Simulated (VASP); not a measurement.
OSZICAR of a VASP run on Ni (fcc):

File OSZICAR:
```
       N       E                     dE             d eps       ncg     rms          rms(c)
DAV:   1     0.187374130847E+02    0.18737E+02   -0.40865E+03  4032   0.115E+03
DAV:   2    -0.616680716200E+01   -0.24904E+02   -0.23918E+02  3945   0.150E+02
DAV:   3    -0.648363544289E+01   -0.31683E+00   -0.31632E+00  4439   0.219E+01
DAV:   4    -0.648645438688E+01   -0.28189E-02   -0.28185E-02  4419   0.183E+00
DAV:   5    -0.648652922817E+01   -0.74841E-04   -0.74840E-04  4425   0.246E-01    0.970E+00
DAV:   6    -0.584477859414E+01    0.64175E+00   -0.17847E+01  4087   0.685E+01    0.643E+00
DAV:   7    -0.547443659013E+01    0.37034E+00   -0.30879E+00  4101   0.267E+01    0.184E+00
DAV:   8    -0.546225488635E+01    0.12182E-01   -0.10837E-02  5492   0.111E+00    0.993E-01
DAV:   9    -0.545932893612E+01    0.29260E-02   -0.24311E-03  5604   0.518E-01    0.255E-01
DAV:  10    -0.545875357650E+01    0.57536E-03   -0.98789E-04  5217   0.317E-01    0.333E-02
DAV:  11    -0.545875144420E+01    0.21323E-05   -0.59466E-05  4956   0.101E-01    0.274E-02
DAV:  12    -0.545875203042E+01   -0.58622E-06   -0.25427E-06  2331   0.226E-02
   1 F= -.54587520E+01 E0= -.54586413E+01  d E =-.332229E-03  mag=     0.6838
```

Which electronic solver shows in the log?

It is blocked Davidson (ALGO = Normal, or the opening steps of other solvers). The INCAR had ALGO = Normal.

How was spin treated?

Collinear spin (ISPIN = 2): the summary line carries one mag value, 0.68 μB in the cell.

Can the final energy be trusted as converged?

The self-consistency cycle converged, but the k-mesh is coarse (KSPACING = 0.6), so this doesn't show that the energy is converged with k-points. The run stopped with EDIFF = 1E-6, NELM = 100 (PBE GGA, plane waves, VASP's PBE PAW potentials (set 64)).

The compound is Ni in the fcc structure. The cell was not relaxed at this level: it holds one atom and is slightly strained from cubic to face-centred orthorhombic. The run is one of a series of settings (KGAMMA = .FALSE., KSPACING = 0.6, KPOINTS file removed against the base run), some of them coarse on purpose.
